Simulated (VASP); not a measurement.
Method: HSE06 screened hybrid, VASP's PBE PAW potentials (set 64) (plane waves; VASP).

The input files of a VASP run:

File POSCAR:
```
Ga32As31P
1
   11.5222104212     0.0000000000     0.0000000000
    0.0000000000    11.5222104212     0.0000000000
    0.0000000000     0.0000000000    11.5222104212
Ga As P
32 31 1
Direct
  0.4998839184   0.0005683972   0.0003658893
  0.7500711559   0.2498153910   0.0001497166
  0.7498870729   0.0001408365   0.2497455959
  0.0000544700   0.9999863749   0.9999238152
  0.2502160250   0.2497104464   0.0001894203
  0.4999273043   0.5002636527   0.9999246630
  0.7501846042   0.7493550375   0.0004130873
  0.2503318487   0.0004119428   0.2499319573
  0.5024873175   0.2531315738   0.2527342537
  0.7457441620   0.4959461605   0.2536118630
  0.4996606039   0.0000940938   0.4998528145
  0.7461528854   0.2524133964   0.4965726295
  0.7502192460   0.0001848829   0.7496983343
  0.9992670625   0.5001477164   0.0004524491
  0.2499576923   0.7500723695   0.9999133358
  0.9997229435   0.2500846823   0.2498524001
  0.2497502391   0.4999950641   0.2497896436
  0.5001108670   0.7500109872   0.2496951958
  0.9995306204   0.0003971073   0.5002537166
  0.2501461410   0.2498134847   0.4999923303
  0.5020441248   0.4973343009   0.4968872117
  0.7500910297   0.7493746042   0.4998723126
  0.2499311362   0.9999920663   0.7500525800
  0.4998915640   0.2501586333   0.7497835776
  0.7500081773   0.4997256080   0.7491842800
  0.9990857175   0.7491807632   0.2500765878
  0.9991017692   0.4999096948   0.4999769808
  0.2500185749   0.7497786979   0.5003239480
  0.9991964309   0.2500788042   0.7491753421
  0.2501657412   0.5001026079   0.7496412696
  0.5000006527   0.7495261482   0.7494185141
  0.0000322531   0.7500102078   0.7500230290
  0.6247564155   0.1258492429   0.1257696953
  0.8738661718   0.3751969433   0.1259758000
  0.8741083621   0.1257523232   0.3750073346
  0.1249672861   0.1249659758   0.1250345570
  0.3755696110   0.3749877434   0.1255089643
  0.6251573492   0.6240216635   0.1258922898
  0.8749956797   0.8749366946   0.1250238920
  0.3756554381   0.1257453543   0.3747640828
  0.8736236163   0.6236412243   0.3746103927
  0.6248983727   0.1255538798   0.6243102591
  0.8737474542   0.3745502284   0.6237254223
  0.8750417396   0.1250622234   0.8749722390
  0.1248696846   0.6251021920   0.1249880130
  0.3749421146   0.8750676764   0.1249482259
  0.1248588839   0.3750247828   0.3750842081
  0.3754683960   0.6245206677   0.3748562064
  0.6250401644   0.8749723057   0.3749972395
  0.1249753026   0.1250887593   0.6249863351
  0.3755732799   0.3751600936   0.6242168919
  0.6247365318   0.6240687057   0.6239856150
  0.8749389500   0.8747856070   0.6248820273
  0.3750452315   0.1250159214   0.8749581660
  0.6250700748   0.3750534585   0.8749470353
  0.8748594235   0.6248328542   0.8747712047
  0.1247877515   0.8749133982   0.3748309154
  0.1247210960   0.6248431053   0.6249075456
  0.3750047891   0.8749917914   0.6250096207
  0.1247414264   0.3749831197   0.8750244370
  0.3749703134   0.6250801275   0.8749151118
  0.6248913526   0.8748882384   0.8751382131
  0.1250224469   0.8749948609   0.8750464463
  0.6237529392   0.3744351024   0.3754528682
```

**KPOINTS**
```
Automatic mesh
0
Gamma
1 1 1
0 0 0
```

INCAR:
```
! general
SYSTEM  =Ga32As31P
PREC    =Normal
ENCUT   =400
LREAL   =Auto   ! projection in real space or not
LASPH   =.TRUE.
ISYM    =0
NELECT  =255.0

! electronic loop
EDIFF   =1E-5   ! SCF stop (eV)
NELM    =50
NELMIN  =4
ALGO    =Normal   ! blocked Davidson
LMAXMIX =4   ! l cut-off of mixed one-centre charges

! smearing
ISMEAR  =0   ! Gaussian
SIGMA   =0.05   ! width (eV)

! functional
GGA     =PE   ! PBE
LHFCALC =.TRUE.
AEXX    =0.25
HFSCREEN=0.2   ! 1/Angstrom
PRECFOCK=Fast

! spin
ISPIN   =2   ! spin-polarised
MAGMOM  =64*0.0156
NUPDOWN =1

! ions
ISIF    =0

! output
LWAVE   =.FALSE.
LCHARG  =.FALSE.
LORBIT  =10
```

POTCAR, in this order: Ga As P (PBE.64 set). Program: vasp_gam. Read from the step before: WAVECAR.

The resulting files:

### OSZICAR
```
       N       E                     dE             d eps       ncg     rms          rms(c)
DAV:   1    -0.314784960246E+03   -0.31478E+03   -0.22240E+01   640   0.126E+01    0.138E+01
DAV:   2    -0.314919658400E+03   -0.13470E+00   -0.57330E-01   704   0.114E+00    0.918E+00
DAV:   3    -0.314873310076E+03    0.46348E-01   -0.31315E-02   720   0.314E-01    0.538E+00
DAV:   4    -0.314866273816E+03    0.70363E-02   -0.17825E-02   736   0.228E-01    0.306E+00
DAV:   5    -0.314869111445E+03   -0.28376E-02   -0.10863E-02   720   0.176E-01    0.172E+00
DAV:   6    -0.314867078248E+03    0.20332E-02   -0.35840E-03   728   0.104E-01    0.956E-01
DAV:   7    -0.314866040337E+03    0.10379E-02   -0.89542E-04   704   0.554E-02    0.523E-01
DAV:   8    -0.314865716012E+03    0.32432E-03   -0.26119E-04   704   0.308E-02    0.284E-01
DAV:   9    -0.314865626119E+03    0.89893E-04   -0.81341E-05   696   0.169E-02    0.153E-01
DAV:  10    -0.314865606047E+03    0.20073E-04   -0.27452E-05   416   0.923E-03    0.847E-02
DAV:  11    -0.314865605682E+03    0.36424E-06   -0.19358E-05   408   0.687E-03
   1 F= -.31486561E+03 E0= -.31486520E+03  d E =-.807134E-03  mag=     1.0000
```

### OUTCAR
```
------------------------ aborting loop because EDIFF is reached ----------------------------------------
  volume of cell :     1529.70
      direct lattice vectors                 reciprocal lattice vectors
    11.522210421  0.000000000  0.000000000     0.086788903  0.000000000  0.000000000
     0.000000000 11.522210421  0.000000000     0.000000000  0.086788903  0.000000000
     0.000000000  0.000000000 11.522210421     0.000000000  0.000000000  0.086788903
  FREE ENERGIE OF THE ION-ELECTRON SYSTEM (eV)
  ---------------------------------------------------
  free  energy   TOTEN  =      -314.8656056823 eV

  energy  without entropy=     -314.8647985479  energy(sigma->0) =     -314.86520212

  exchange ACFDT corr.  =         0.00000000  see jH, gK, PRB 81, 115126

 total charge

# of ion       s       p       d       tot
------------------------------------------
    1        1.081   1.175   0.134   2.390
    2        1.082   1.178   0.134   2.395
    3        1.082   1.179   0.134   2.395
    4        1.081   1.178   0.134   2.394
    5        1.081   1.174   0.134   2.389
    6        1.082   1.178   0.134   2.394
    7        1.081   1.173   0.133   2.387
    8        1.081   1.175   0.134   2.390
    9        1.075   1.173   0.137   2.385
   10        1.075   1.170   0.136   2.381
   11        1.082   1.179   0.134   2.395
   12        1.076   1.171   0.136   2.383
   13        1.081   1.172   0.133   2.386
   14        1.081   1.173   0.133   2.387
   15        1.082   1.179   0.135   2.395
   16        1.082   1.178   0.134   2.394
   17        1.082   1.178   0.134   2.394
   18        1.082   1.178   0.134   2.394
   19        1.081   1.173   0.133   2.387
   20        1.082   1.179   0.135   2.395
   21        1.076   1.172   0.137   2.384
   22        1.082   1.179   0.135   2.395
   23        1.081   1.178   0.134   2.394
   24        1.082   1.178   0.134   2.394
   25        1.082   1.179   0.135   2.395
   26        1.081   1.173   0.134   2.388
   27        1.082   1.179   0.135   2.395
   28        1.081   1.173   0.133   2.388
   29        1.081   1.173   0.134   2.388
   30        1.081   1.173   0.133   2.388
   31        1.081   1.174   0.134   2.389
   32        1.082   1.178   0.134   2.394
   33        1.210   1.614   0.025   2.849
   34        1.211   1.613   0.025   2.848
   35        1.211   1.612   0.025   2.848
   36        1.210   1.616   0.025   2.851
   37        1.210   1.613   0.025   2.848
   38        1.211   1.613   0.025   2.848
   39        1.210   1.615   0.025   2.851
   40        1.210   1.614   0.025   2.850
   41        1.210   1.614   0.025   2.850
   42        1.211   1.613   0.025   2.848
   43        1.210   1.615   0.025   2.850
   44        1.210   1.616   0.025   2.851
   45        1.210   1.616   0.025   2.851
   46        1.210   1.616   0.025   2.851
   47        1.210   1.614   0.025   2.850
   48        1.211   1.612   0.025   2.848
   49        1.210   1.614   0.025   2.850
   50        1.210   1.616   0.025   2.851
   51        1.210   1.613   0.025   2.849
   52        1.210   1.614   0.025   2.849
   53        1.210   1.616   0.025   2.851
   54        1.210   1.616   0.025   2.852
   55        1.210   1.614   0.025   2.850
   56        1.210   1.615   0.025   2.851
   57        1.211   1.610   0.025   2.846
   58        1.210   1.615   0.025   2.851
   59        1.210   1.616   0.025   2.851
   60        1.211   1.610   0.025   2.845
   61        1.210   1.616   0.025   2.851
   62        1.211   1.610   0.025   2.846
   63        1.210   1.616   0.025   2.852
   64        1.009   1.495   0.000   2.505
--------------------------------------------------
tot         73.113  89.152   5.082 167.347

 magnetization (x)

# of ion       s       p       d       tot
------------------------------------------
    1       -0.001   0.002   0.002   0.003
    2       -0.001   0.003   0.003   0.004
    3       -0.001   0.003   0.003   0.004
    4       -0.001   0.002   0.003   0.004
    5       -0.001   0.002   0.003   0.003
    6       -0.001   0.003   0.003   0.004
    7       -0.001   0.003   0.003   0.004
    8       -0.001   0.002   0.002   0.003
    9       -0.001   0.001   0.002   0.002
   10       -0.001   0.002   0.002   0.003
   11       -0.001   0.003   0.003   0.004
   12       -0.001   0.002   0.002   0.003
   13       -0.001   0.003   0.003   0.004
   14       -0.001   0.003   0.003   0.004
   15       -0.001   0.002   0.003   0.004
   16       -0.001   0.003   0.003   0.004
   17       -0.001   0.003   0.003   0.004
   18       -0.001   0.003   0.003   0.004
   19       -0.001   0.003   0.003   0.004
   20       -0.001   0.003   0.003   0.004
   21       -0.001   0.002   0.002   0.003
...
```
(Selected blocks of OUTCAR.)

The cell is charged, with a uniform compensating background. The supercell is sampled at Γ alone, which is coarse: total energies, pressure and levels can be off, energies of defects by several tenths of an eV.

The cell is a supercell with a defect, built from GaAs (zinc blende): P_As, charge +1. P has as many valence electrons as As, so the missing electron leaves a hole spread over the host's valence band (the moments are below 0.03 μB on every atom), not a charge state localised at the defect. The cell's shape comes from a PBE relaxation.
